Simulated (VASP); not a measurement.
Elastic constants (GPa) of a crystal from VASP with PBEsol GGA, VASP's PBE PAW potentials (set 64):

|  | xx | yy | zz | yz | xz | xy |
|---|---|---|---|---|---|---|
| xx | 435.1 | 139.0 | 139.0 | 0.0 | 0.0 | 0.0 |
| yy | 139.0 | 435.1 | 139.0 | 0.0 | 0.0 | 0.0 |
| zz | 139.0 | 139.0 | 435.1 | 0.0 | 0.0 | 0.0 |
| yz | 0.0 | 0.0 | 0.0 | 91.3 | 0.0 | 0.0 |
| xz | 0.0 | 0.0 | 0.0 | 0.0 | 91.3 | 0.0 |
| xy | 0.0 | 0.0 | 0.0 | 0.0 | 0.0 | 91.3 |

Finite-difference elastic constants of metals are sensitive to mesh and smearing; shear constants can be off by tens of GPa.

### Question
Work out the Voigt, Reuss and Hill moduli, Young's modulus and Poisson's ratio.

### Answer
All eigenvalues are positive (smallest 91.3 GPa), so the crystal is stable. K_V = (C11+C22+C33+2(C12+C13+C23))/9 = (1305.3 + 2×417.0)/9 = 237.7 GPa; G_V = (1305.3 − 417.0 + 3×273.9)/15 = 114.0 GPa. From the compliances, K_R = 237.7 GPa and G_R = 107.8 GPa. Hill: K = 237.7 GPa, G = 110.9 GPa, E = 9KG/(3K+G) = 288.0 GPa, ν = (3K−2G)/(2(3K+G)) = 0.298. K/G = 2.14, above Pugh's 1.75; universal anisotropy A^U = 0.29.

### Question
With a density of 8.79 g/cm³, what are the mean sound speeds?

### Answer
v_l = √((K+4G/3)/ρ) = 6.62 km/s and v_t = √(G/ρ) = 3.55 km/s. The crystal is TiRu (space group Pm-3m), cubic.

The structure comes from a computed database's TiRu entry (Pm-3m); how it stands against other phases isn't given here. It was relaxed first.
